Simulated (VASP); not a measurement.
**From an unnamed-code input to VASP: MgBr2 (strained fluorite)**

Unnamed-code input

```yaml
crystal:
  lattice:
    - [0.0, 3.5033414716, 3.5033414716]
    - [3.5033414716, 0.0, 3.5033414716]
    - [3.5033414716, 3.5033414716, 0.0]
  atoms:
    - { symbol: Mg, position: [0.0, 0.0, 0.0] }
    - { symbol: Br, position: [0.25, 0.25, 0.25] }
    - { symbol: Br, position: [0.75, 0.75, 0.75] }
kpoints:
  mp_grid: { grid: [6, 6, 6] }
  band_path:
    path:
      - [0.0, 0.0, 0.0]
      - [0.5, 0.0, 0.5]
      - [0.625, 0.25, 0.625]
      - [0.375, 0.375, 0.75]
      - [0.5, 0.5, 0.5]
      - [0.5, 0.25, 0.75]
    npoints: 1
hamiltonian:
  xc: r2scan
scf:
  occupations: { method: fixed }
  n_extra_bands: 4
output:
  forces: true
  stress: true
  eigenvalues: true
```

Q: Which VASP files do the same job?

A: 

INCAR

```
ALGO = Normal
LCHARG = .FALSE.
NELM = 120
SIGMA = 0.01
LREAL = .FALSE.
PREC = Accurate
IBRION = -1
ISIF = 2
METAGGA = R2SCAN
LASPH = .TRUE.
NBANDS = 15
ENCUT = 520
EDIFF = 1E-7
NSW = 0
LWAVE = .FALSE.
ISMEAR = 0
```

KPOINTS

```
KPOINTS created by Atomic Simulation Environment
0
Gamma
6 6 6
0 0 0
```

KPOINTS_OPT

```
special points
6
Reciprocal
0.0000000000 0.0000000000 0.0000000000 1
0.5000000000 0.0000000000 0.5000000000 1
0.6250000000 0.2500000000 0.6250000000 1
0.3750000000 0.3750000000 0.7500000000 1
0.5000000000 0.5000000000 0.5000000000 1
0.5000000000 0.2500000000 0.7500000000 1
```

POSCAR

```
Mg Br
 1.0000000000000000
     0.0000000000000000    3.5033414716000002    3.5033414716000002
     3.5033414716000002    0.0000000000000000    3.5033414716000002
     3.5033414716000002    3.5033414716000002    0.0000000000000000
 Mg  Br
   1   2
Cartesian
  0.0000000000000000  0.0000000000000000  0.0000000000000000
  1.7516707358000001  1.7516707358000001  1.7516707358000001
  5.2550122074000001  5.2550122074000001  5.2550122074000001
```

VASP ran with the recommended PBE PAW datasets (16 valence electrons in the cell). Other inputs would serve too.

```
                            unnamed      VASP
gap between bands v and c   2.32 eV   2.28 eV
         least direct gap   3.21 eV   3.17 eV
                 pressure  -3.1 GPa  -3.2 GPa
```

The two codes use different PAW datasets and cutoffs. VASP's cell holds 16 valence electrons and the unnamed code's 24. The unnamed code's stress includes a Pulay correction; VASP's doesn't.
